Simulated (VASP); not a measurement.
Given:

```yaml
crystal:
  lattice:
    - [5.96449, 0.00000, 0.00000]
    - [0.00000, 5.96449, 0.00000]
    - [0.00000, 0.00000, 5.96449]
  atoms:
    - { symbol: Cs, position: [0.00000, 0.00000, 0.00000] }
    - { symbol: Sn, position: [0.50000, 0.50000, 0.50000] }
    - { symbol: I, position: [0.50000, 0.00000, 0.50000] }
    - { symbol: I, position: [0.00000, 0.50000, 0.50000] }
    - { symbol: I, position: [0.50000, 0.50000, 0.00000] }
```

The numbers are results of LDA (Ceperley-Alder, Perdew-Zunger), VASP's LDA PAW potentials (set 64) (plane waves; VASP), not measurements. Run with 520 eV cut-off, 4×4×4 Γ-centred mesh, Gaussian smearing of 0.050 eV, potentials Cs_sv Sn_d I.

**Question.** The job: CsSnI3 (cubic perovskite), 5 atoms, LDA, static run, 520 eV, 4×4×4 Γ-centred mesh. Roughly how much core time does it take on a busy server core?

**Answer.** About 30 core-seconds (one run on a shared machine, a rough figure). It had 10 irreducible k-points, 26 bands, up to 5832 plane waves and 13 electronic steps.

The compound is CsSnI3 in the cubic perovskite structure, the ideal cubic form; the compound distorts at low or room temperature. This cell is one point of a volume scan, at 0.97 of the reference volume.
